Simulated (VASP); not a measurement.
An input for Quantum ESPRESSO's pw.x (written as the equivalent of a VASP run, and not itself run):

```
&CONTROL
  calculation = 'scf'
  pseudo_dir = './pseudo'
  outdir = './out'
  tprnfor = .true.
  tstress = .true.
/
&SYSTEM
  ibrav = 0
  nat = 6
  ntyp = 2
  ecutwfc = 84
  occupations = 'smearing'
  smearing = 'fermi-dirac'
  degauss = 0.009996
  input_dft = 'pbesol'
/
&ELECTRONS
  conv_thr = 7.3e-08
  electron_maxstep = 100
/
ATOMIC_SPECIES
  Ti 47.867 Ti.upf
  N 14.007 N.upf
CELL_PARAMETERS angstrom
     4.8734950    0.0000000    0.0000000
     0.0000000    4.8734950    0.0000000
     0.0000000    0.0000000    2.9902040
ATOMIC_POSITIONS crystal
  Ti   0.2960000  0.2960000  0.0000000
  Ti   0.2040000  0.7960000  0.5000000
  Ti   0.7040000  0.7040000  0.0000000
  Ti   0.7960000  0.2040000  0.5000000
  N    0.0000000  0.0000000  0.0000000
  N    0.5000000  0.5000000  0.5000000
K_POINTS automatic
  4 4 6 0 0 0
```

Question: Translate this input to VASP (INCAR, KPOINTS, POSCAR, choice of POTCAR).

Answer: Several could match; the one computed here: 
### POSCAR
```
Ti2N
1
    4.8734950000     0.0000000000     0.0000000000
    0.0000000000     4.8734950000     0.0000000000
    0.0000000000     0.0000000000     2.9902040000
Ti N
4 2
Direct
  0.2960000000   0.2960000000   0.0000000000
  0.2040000000   0.7960000000   0.5000000000
  0.7040000000   0.7040000000   0.0000000000
  0.7960000000   0.2040000000   0.5000000000
  0.0000000000   0.0000000000   0.0000000000
  0.5000000000   0.5000000000   0.5000000000
```

**INCAR**
```
# general
SYSTEM   =  Ti2N
PREC     =  Accurate
ENCUT    =  400
LREAL    =  F
LASPH    =  T

# electronic loop
EDIFF    =  1E-6
NELM     =  100
ALGO     =  Normal
LMAXMIX  =  4

# smearing
ISMEAR   =  -1
SIGMA    =  0.136

# functional
GGA      =  PS

# ions
ISIF     =  2

# output
LWAVE    =  F
LCHARG   =  F
```

### KPOINTS
```
K-points
0
gamma
  4 4 6
0 0 0
```

POTCAR, in this order: Ti_sv N (PBE.64 set). Program: vasp_std.

The two are equivalent in intent, not identical: the potentials are each code's own (VASP's PAW set, PseudoDojo norm-conserving files in pw.x), so ENCUT and ecutwfc are chosen apart and not converted; conv_thr bounds pw.x's estimated SCF error, while EDIFF bounds the energy change between steps.

The structure comes from a measured Ti2N entry (P4_2/mnm) of the Crystallography Open Database, whose conditions weren't checked. The cell was not relaxed at this level. The k-mesh is coarse (spacing up to 0.35 per Å, 2π included), so the numbers may not be converged in it.
